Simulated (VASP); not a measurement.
A cell of PbF₂ (fluorite) near equilibrium:

```yaml
crystal:
  lattice:
    - [0.00000, 2.94745, 2.94745]
    - [2.94745, 0.00000, 2.94745]
    - [2.94745, 2.94745, 0.00000]
  atoms:
    - { symbol: Pb, position: [0.00000, 0.00000, 0.00000] }
    - { symbol: F, position: [0.25000, 0.25000, 0.25000] }
    - { symbol: F, position: [0.75000, 0.75000, 0.75000] }
```

These are PBEsol GGA, VASP's PBE PAW potentials (set 64) (plane waves; VASP) values and carry that method's errors.

Unless said otherwise, spin-orbit coupling is left out, though it shifts the bands of the heavy elements here.

```tsv
run	ΔE (meV/atom)	σxx	σyy	σzz	largest shear component, with its sign (GPa)	largest force (eV/Å)	gap (eV)
as it is	0.0	-0.07	-0.07	-0.07	0.00	0.000	4.32
after one change	2.3	1.72	1.19	1.72	0.00	0.000	4.30
```
Stress is in GPa, positive when the cell is compressed; gaps are those on the k-mesh, and 0.00 means metallic.

**Question.** Which change was made?
(A) biaxial strain of -1.0 % in the xz plane
(B) shear strain γ_yz = -3.0 %
(C) uniaxial strain of +0.5 % along y
(D) isotropic strain of +1.5 %

**Answer.** A, biaxial strain of -1.0 % in the xz plane

The compound is PbF2 in the fluorite structure, the β form.
